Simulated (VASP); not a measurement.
An input for the unnamed code (written as the equivalent of a VASP run, and not itself run):

Unnamed-code input:
```yaml
crystal:
  lattice:
    - [0.0000000, 2.6404782, 2.6404782]
    - [2.7504981, 0.0000000, 2.6404782]
    - [2.7504981, 2.6404782, 0.0000000]
  atoms:
    - { symbol: Ga, position: [0.0000000, 0.0000000, 0.0000000] }
    - { symbol: P, position: [0.2500000, 0.2500000, 0.2500000] }
kpoints:
  mp_grid: { grid: [8, 8, 8] }
hamiltonian:
  xc: pbe
  pseudopotentials: { kind: paw }
scf:
  occupations: { method: gaussian, width: 0.05 }
  max_iter: 100
relax:
  max_steps: 30
  f_tol: 0.01
output: { forces: true, stress: true, eigenvalues: true }
```

Translate this input to VASP (INCAR, KPOINTS, POSCAR, choice of POTCAR).

This is not unique; one that fits is 
KPOINTS:
```
Automatic mesh
0
Gamma
8 8 8
0 0 0
```

### POSCAR
```
GaP
1
    0.0000000000     2.6404782036     2.6404782036
    2.7504981288     0.0000000000     2.6404782036
    2.7504981288     2.6404782036     0.0000000000
Ga P
1 1
Direct
  0.0000000000   0.0000000000   0.0000000000
  0.2500000000   0.2500000000   0.2500000000
```

**INCAR**
```
ALGO = Normal
EDIFF = 1E-7
EDIFFG = -0.01
ENCUT = 480
GGA = PE
IBRION = 2
ISIF = 2
ISMEAR = 0
LASPH = .True.
LCHARG = .False.
LMAXMIX = 4
LREAL = .False.
LWAVE = .False.
NELM = 100
NSW = 30
PREC = Accurate
SIGMA = 0.05
SYSTEM = GaP
```

POTCAR, in this order: Ga_d P (PBE.64 set). Program: vasp_std.

What does not carry over: each code has its own PAW files, so the cut-off isn't converted (ENCUT is set for VASP's; basis.ecutwfc is left out, and the unnamed code then takes the one that its files recommend); the unnamed code stops its SCF on the density residual and VASP on the energy change (EDIFF).

The compound is GaP in the zinc blende structure. This cell was strained or had an atom moved on purpose.
